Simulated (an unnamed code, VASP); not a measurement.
# Fe (Fe wire along [100], 2 atoms a period): VASP beside the unnamed code

One calculation is typed for both programs; each brings its own data sets. How far apart do they land? Of the first pair: The structure shown is the start of the unnamed-code relaxation below; VASP solves that cell, so the two are compared at the walk's first step.

Main program and level: unnamed code; plane waves, with VASP 6.6.1 beside it; PBE.

## (1) Starting point

The cell holds 2 atoms: 2 Fe. Its edges and angles: a = 8.215 Å, b = 8.215 Å, c = 2.830 Å, α = 90.0°, β = 90.0°, γ = 90.0°. Vacuum lies along a and b. The structure's axis is c.

## (2) the unnamed code: relaxation, PBE

The unnamed code runs on its default PAW (the set named soft_2) files.

The two programs are compared at the cell with which this relaxation starts, whose forces are those of its first step.

input.yaml reads:

```yaml
crystal:
  lattice:
    - [8.215, 0.0, 0.0]
    - [0.0, 8.215, 0.0]
    - [0.0, 0.0, 2.83]
  atoms:
    - { symbol: Fe, position: [0.413877054, 0.413877054, 0.0], spin: 2.4 }
    - { symbol: Fe, position: [0.586122946, 0.586122946, 0.5], spin: 2.4 }
magnetization:
  spin_polarized: true
kpoints:
  mp_grid: { grid: [1, 1, 29] }
scf:
  occupations: { method: fermi_dirac, width: 0.05 }
hamiltonian:
  xc: pbe
relax:
  cell: { fix: [a, b, alpha, beta, gamma] }
  max_steps: 60
```

The run is started by

```sh
$ dft run input.yaml --threads 8 --pin off --max-ram 16384MiB --backend cpu --events-out ev --progress --plain --runs-dir out
```

Numbers of over 12 decimals in the logs are rounded to 6 here.

The log of the run:

```text
Engine: dft, aarch64-unknown-linux-gnu
Pseudopotentials: kind: paw
Pseudopotential: Fe, paw, valence charge 16, recommended cutoff 420 eV (normal), Fe.paw
Functional definition: PBE
  parameter kappa = 0.804
  parameter beta = 0.066725
  exchange = pbe_x(kappa = kappa, mu = beta*pi^2/3)
  correlation = pbe_c(beta = beta)
Crystal: 2 atoms, lattice volume = 190.986 Å³
Basis set: ecut = 420 eV, 3761 PW (Γ), exchange–correlation on 120×120×40 points (8 copies of the dense FFT grid, shifted against one another)
Bands: 23, of which v1, the nominal top of the filled ones, is band 16 counted from 1 (15 counted from 0)
Symmetry: 8 space group operations
Space group: Cmcm (ITA 63), of the structure as read, at distance tolerance 5.8e-5 Å
Magnetic group: BNS 63.457 (UNI 555), of the structure as read, at distance tolerance 5.8e-5 Å
k-points: 15 of 29
Non-local potential: Fe, projectors of the file, l = 0: 3, l = 1: 2, l = 2: 3, l = 3: 1
PAW form: soft (Blöchl's): semilocal exchange-correlation on the pseudo side does not see the compensation charge
PAW one-centre angular grid: Fe, 590 points (default); XC on 64 Gauss nodes
Initial density: superposition of atomic densities (neutral atoms: chi_scale 0, normalization atom)
Starting moments: Σ|m| = 4.8 μB on 2 of 2 sites
Initial wavefunctions: pseudopotential atomic-orbital guess
Functional: x = pbe(κ = 0.804, μ = 0.219515), c = pbe(β = 0.066725)
SCF iter   1: F=—  HF=-8954.182810 eV  |F-HF|=—  |Δ(HF+E_count)|=         —  Δρ=4.16e-2 (↑4.16e-2 ↓2.22e-2)  dr2=5.18e0  dr2_m=1.46e0  M=5.858 μB ∫|m|=5.929 μB  β_m=0.30  ethr=3.10e-3  ⟨swp⟩=6.2  Hψ=3258  notcnv=0
Mixer restart at iter 1: flushing history
preconditioner: auto → LDOS  [metal: Δε(μ)=0.016 eV  Ē_g=3.825 eV  σ=0.050 eV  W_gap=0.08  n_scr=20 (ndim 8)  ℏωp=10.7 eV  f_vac=0.636  D(μ)=3.18/eV (n_scr^D=20)]
spin=Collinear: LDOS preconditioning applied to the charge; magnetization (m = ρ↑ − ρ↓) channel mixes plain (no charge-response kernel on spin).
SCF iter   2: F=—  HF=-8954.638597 eV  |F-HF|=—  |Δ(HF+E_count)|=   4.56e-1  Δρ=2.84e-2 (↑2.84e-2 ↓2.17e-2)  dr2=1.24e0  dr2_m=1.02e0  M=6.229 μB ∫|m|=6.323 μB  β_m=0.54  ethr=3.10e-3  ⟨swp⟩=2.7  Hψ=1416  notcnv=0  defer=2
SCF iter   3: F=—  HF=-8955.831584 eV  |F-HF|=—  |Δ(HF+E_count)|=    1.19e0  Δρ=9.71e-3 (↑9.71e-3 ↓8.21e-3)  dr2=2.64e-2  dr2_m=1.36e-1  M=6.570 μB ∫|m|=6.781 μB  β_m=0.70  ethr=3.10e-3  ⟨swp⟩=3.0  Hψ=1246  notcnv=0  defer=2
SCF iter   4: F=—  HF=-8955.996472 eV  |F-HF|=—  |Δ(HF+E_count)|=         —  Δρ=3.55e-3 (↑2.33e-3 ↓3.55e-3)  dr2=4.73e-2  dr2_m=1.25e-3  M=6.638 μB ∫|m|=6.961 μB  β_m=0.70  ethr=8.24e-5  ⟨swp⟩=2.9  Hψ=1764  notcnv=0  defer=3
Mixer restart at iter 4: flushing history
SCF iter   5: F=—  HF=-8956.002810 eV  |F-HF|=—  |Δ(HF+E_count)|=   6.34e-3  Δρ=3.10e-3 (↑3.10e-3 ↓1.59e-3)  dr2=2.42e-2  dr2_m=1.10e-3  M=6.635 μB ∫|m|=6.962 μB  β_m=0.55  ethr=8.24e-5  ⟨swp⟩=2.0  Hψ=1399  notcnv=0  defer=5
SCF iter   6: F=—  HF=-8955.993442 eV  |F-HF|=—  |Δ(HF+E_count)|=   9.37e-3  Δρ=6.90e-4 (↑4.78e-4 ↓6.90e-4)  dr2=4.20e-4  dr2_m=5.19e-4  M=6.642 μB ∫|m|=6.978 μB  β_m=0.78  ethr=7.55e-5  ⟨swp⟩=2.5  Hψ=1401  notcnv=0  defer=5
SCF iter   7: F=—  HF=-8955.995002 eV  |F-HF|=—  |Δ(HF+E_count)|=   1.56e-3  Δρ=1.09e-4 (↑1.09e-4 ↓5.63e-5)  dr2=6.10e-5  dr2_m=2.77e-6  M=6.649 μB ∫|m|=7.002 μB  β_m=0.78  ethr=1.31e-6  ⟨swp⟩=2.4  Hψ=1278  notcnv=0  defer=5
SCF iter   8: F=—  HF=-8955.994997 eV  |F-HF|=—  |Δ(HF+E_count)|=   5.24e-6  Δρ=3.79e-5 (↑3.79e-5 ↓3.27e-5)  dr2=1.21e-5  dr2_m=9.01e-7  M=6.651 μB ∫|m|=7.003 μB  β_m=0.68  ethr=1.90e-7  ⟨swp⟩=2.0  Hψ=943  notcnv=0  defer=5
SCF iter   9: F=—  HF=-8955.994995 eV  |F-HF|=—  |Δ(HF+E_count)|=   2.30e-6  Δρ=6.82e-6 (↑6.61e-6 ↓6.82e-6)  dr2=7.55e-8  dr2_m=4.31e-8  M=6.650 μB ∫|m|=7.003 μB  β_m=0.82  ethr=3.79e-8  ⟨swp⟩=2.0  Hψ=1004  notcnv=0  defer=5
SCF iter  10: F=-8955.994995 eV  HF=-8955.994995 eV  |F-HF|=1.37e-8  |Δ(HF+E_count)|=   6.07e-7  Δρ=2.04e-6 (↑2.02e-6 ↓2.04e-6)  dr2=8.15e-9  dr2_m=4.88e-9  M=6.650 μB ∫|m|=7.003 μB  ethr=2.36e-10  ⟨swp⟩=2.1  Hψ=2286  notcnv=0
SCF 1 converged in 10 iterations: F = -8955.994995 eV  dr2 = 8.15e-9
  greatest PAW one-centre occupation: 1.004 electrons in one spin orbital (limit 2), on the Fe atom at site 1 (counted from 0), in its partial waves of l = 1
relax step   1: F+E_penalty+E_count = -8955.99499527 eV  Δ(F+E_penalty+E_count) = +0.000e0 eV  max|allowed force component| = 1.187e0 eV/Å  Δτ_max = 0.0000 Å  P = -2.314 GPa  Ω = 190.986 Å³  fix = [a, b, alpha, beta, gamma]  reactions: a -1.406, b -1.406 GPa; gamma +1.443 GPa/rad  (10 SCF iters, dr2 threshold 1.00e-7 eV, accepted)
[...]
relax step   3: F+E_penalty+E_count = -8956.44690965 eV  Δ(F+E_penalty+E_count) = -1.023e-1 eV  max|allowed force component| = 3.801e-1 eV/Å  Δτ_max = 0.0451 Å  P = +0.262 GPa  Ω = 172.395 Å³  energy of the carried Pulay correction = +1.309e-3 eV  fix = [a, b, alpha, beta, gamma]  reactions: a +0.428, b +0.428 GPa; gamma -0.422 GPa/rad  (8 SCF iters, dr2 threshold 2.00e-7 eV, accepted)
[...]
relax step   4: F+E_penalty+E_count = -8956.46198632 eV  Δ(F+E_penalty+E_count) = -1.508e-2 eV  max|allowed force component| = 2.217e-3 eV/Å  Δτ_max = 0.0279 Å  P = -0.029 GPa  Ω = 170.529 Å³  energy of the carried Pulay correction = +1.447e-3 eV  fix = [a, b, alpha, beta, gamma]  reactions: a -0.021, b -0.021 GPa; gamma +0.031 GPa/rad  (7 SCF iters, dr2 threshold 2.00e-7 eV, accepted)
[...]
relax step   5: F+E_penalty+E_count = -8956.46008777 eV  Δ(F+E_penalty+E_count) = +1.899e-3 eV  max|allowed force component| = 1.591e-3 eV/Å  Δτ_max = 0.0000 Å  P = -0.025 GPa  Ω = 170.529 Å³  fix = [a, b, alpha, beta, gamma]  reactions: a -0.017, b -0.017 GPa; gamma +0.029 GPa/rad  stress off target by 4.13e-2 GPa on what of the cell is left free  SCF on the basis re-selected at this cell (its energy is not comparable with the rows above)  (9 SCF iters)
basis re-selected at this cell: Δ(F+E_penalty+E_count) = +1.899e-3 eV, ΔP = +0.004 GPa vs the last step (what re-selecting the basis moved, of the pressure what is left beyond the Pulay correction that the steps carried, after the strain that the cell walked since its last selection, with what the two solves' SCF thresholds leave and, on support functions, any second-order correction that the steps lacked; it is no measure of the basis error at this ecutwfc). The dense FFT grid was sized anew with the basis: this SCF ran on 60×60×18 points, the steps before it on 60×60×20, so part of this shift can come from that change (see relax.cell in the input reference). [rest of the remark cut]
SCF converged after 9 iterations
Magnetization: 6.3470 μB (19.1735 up, 12.8265 down)
Absolute magnetization: 6.6042 μB (∫|ρ↑−ρ↓|, with the PAW one-centre terms)
Spin contamination: 0.0921 ħ² per cell (⟨S²⟩ above its minimum at these occupations)
Per-site moments (μB) at R_I (Å): [(2.802353, 0.923876), (2.802353, 0.923876)]
Free energy (F): -8956.460088 eV
Harris-Foulkes:  -8956.460088 eV  (|F-HF|=5.46e-12)
Internal energy: -8956.447019 eV  (E = F + TS)
E sigma→0 (E₀):  -8956.453553 eV
Entropy (-TS):   -0.013069 eV (-6.535 meV/atom)
Fermi energy:    -0.756048 eV
--- Per-component energies (eV) ---
  E_band       = -1040.801366
  E_kinetic    = 695.856995
  E_local      = -12982.271167  (includes V_loc(G=0)·N_el)
  E_nonlocal   = 452.478637
  E_hartree    = 5851.925273
  E_xc         = -228.789584
  E_vxc        = -293.954020  (∫ρ·V_xc dr)
  E_paw        = -2743.643357  (= ΣΔE_a)
  E_vpaw       = -616.763946  (= ΣTr[D̂ρ^β])
  E_aug_tail   = 0.001600  (compensation charges beyond the density's cutoff)
  E_ewald      = -2.005416
  E_smearing   = -0.013069  (= −TS)
  E_closure    = 0.000000  (closes the sum)
  Σ components = -8956.460088   (vs F -8956.460088, Δ=0.00e0)
--- Forces (eV/Å), atoms counted from 1 ---
  atom   1  Fe     0.00159102     0.00159102     0.00000000
  atom   2  Fe    -0.00159102    -0.00159102     0.00000000
  max |Σ_I F_I| component: 0.00e0 eV/Å
--- Stress (GPa, compression-positive) ---
       -0.016539      -0.028897       0.000000
       -0.028897      -0.016539       0.000000
        0.000000       0.000000      -0.041290
  P = ⅓ Tr σ = -0.0248 GPa (-0.248 kbar)
--- Relaxed structure (4 steps of the walk, 4 accepted, 1 SCFs on fresh bases) ---
  F+E_penalty+E_count = -8956.46008777 eV   max|allowed force component| = 1.591e-3 eV/Å   (the final SCF, on the basis selected at the relaxed cell)
  cell:  # Å, volume = 170.5287 Å³
    - [8.215, 0, 0.0]
    - [0, 8.215, 0.0]
    - [0.0, 0.0, 2.526866]
  atoms:
    - { symbol: Fe, position: [0.420410, 0.420410, 0.0] }
    - { symbol: Fe, position: [0.579590, 0.579590, 0.5] }
```

The job ended after 8.1 s (8 threads of Arm Neoverse V1, shared host; peak memory 0.6 GiB).

The column dr2 measures how far the density is from self-consistency, as an energy; F and HF (Harris–Foulkes) agree once it is small.

## (3) VASP: single point, PBE, start cell, pair 1

The same cell, functional, mesh and smearing now go to VASP, with its own data sets.

Lines of VASP's logs that name or quote its potential files are left out.

INCAR reads:

```
SYSTEM = Fe
PREC = Accurate
ENCUT = 520
EDIFF = 1E-06
NELM = 200
ISMEAR = -1
SIGMA = 0.05
LREAL = .FALSE.
ALGO = Normal
GGA = PE
NBANDS = 19
ISPIN = 2
MAGMOM = 2.8 2.8
LASPH = .TRUE.
LMAXMIX = 4
LORBIT = 11
LWAVE = .FALSE.
LCHARG = .FALSE.
ISIF = 2
GGA_COMPAT = .FALSE.
```

POSCAR reads:

```
Fe
1.0
    8.2150000000      0.0000000000      0.0000000000
    0.0000000000      8.2150000000      0.0000000000
    0.0000000000      0.0000000000      2.8300000000
Fe
2
Direct
    0.4138770542      0.4138770542      0.0000000000
    0.5861229458      0.5861229458      0.5000000000
```

KPOINTS reads:

```
Automatic mesh
0
Gamma
1 1 29
0 0 0
```

The projector-augmented-wave data sets are Fe (PBE family, release 64).

The run is started by

```sh
$ mpirun -np 1 vasp_std
```

The log of the run:

```text
[banner, memory and clock lines left out]
running    1 mpi-ranks, on    1 nodes
 distrk:  each k-point on    1 cores,    1 groups
 distr:  one band on    1 cores,    1 groups

 POSCAR found type information on POSCAR Fe
 POSCAR found :  1 types and       2 ions
 LDA part: xc-table for (Slater+PW92), standard interpolation
 POSCAR, INCAR and KPOINTS ok, starting setup
 FFT: planning ... GRIDC
 FFT: planning ... GRID_SOFT
 FFT: planning ... GRID
 WAVECAR not read
 entering main loop
       N       E                     dE             d eps       ncg     rms          rms(c)
DAV:   1     0.787826949944E+02    0.78783E+02   -0.50436E+03  1140   0.614E+02
DAV:   2    -0.915156087696E+01   -0.87934E+02   -0.72038E+02  1146   0.146E+02
DAV:   3    -0.121191361653E+02   -0.29676E+01   -0.29041E+01  1374   0.365E+01
DAV:   4    -0.121548474480E+02   -0.35711E-01   -0.35659E-01  1250   0.486E+00
DAV:   5    -0.121552900708E+02   -0.44262E-03   -0.44262E-03  1212   0.444E-01    0.114E+01
DAV:   6    -0.118313212580E+02    0.32397E+00   -0.12080E+01  1213   0.395E+01    0.933E+00
DAV:   7    -0.115169690325E+02    0.31435E+00   -0.17680E+00  1327   0.155E+01    0.392E+00
DAV:   8    -0.115265911742E+02   -0.96221E-02   -0.84700E-02  1174   0.158E+00    0.175E+00
DAV:   9    -0.115555884847E+02   -0.28997E-01   -0.94764E-02  1162   0.298E+00    0.812E-01
DAV:  10    -0.115689602622E+02   -0.13372E-01   -0.23060E-02  1163   0.928E-01    0.214E-01
DAV:  11    -0.115708636525E+02   -0.19034E-02   -0.46737E-03  1146   0.511E-01    0.774E-02
DAV:  12    -0.115715324691E+02   -0.66882E-03   -0.72363E-04  1162   0.139E-01    0.476E-02
DAV:  13    -0.115718101155E+02   -0.27765E-03   -0.19734E-04  1167   0.114E-01    0.227E-02
DAV:  14    -0.115719377801E+02   -0.12766E-03   -0.14565E-04  1154   0.753E-02    0.157E-02
DAV:  15    -0.115720172074E+02   -0.79427E-04   -0.36271E-05  1166   0.363E-02    0.913E-03
DAV:  16    -0.115720479532E+02   -0.30746E-04   -0.15673E-05  1158   0.227E-02    0.568E-03
DAV:  17    -0.115720513268E+02   -0.33736E-05   -0.62449E-06  1137   0.139E-02    0.277E-03
DAV:  18    -0.115720504107E+02    0.91605E-06   -0.18041E-06  1077   0.698E-03
   1 F= -.11572050E+02 E0= -.11560595E+02  d E =-.229115E-01  mag=     6.6342
```

[end of part 1 of 2]

[Lines on the potential files, build, host, timing and source positions are cut from VASP's logs without a mark.]

[Logs are printed without paths, hosts, clocks, repeated set-up lines and the standing remarks that a program may print on its own settings, such as how far it seeks lower states.]

[Hosts, paths, dates, database ids (printed as entryN), source tags and the programs' standing remarks are cut or masked in the printed files.]

[VASP runs that did not converge can be left out without a line of their own.]
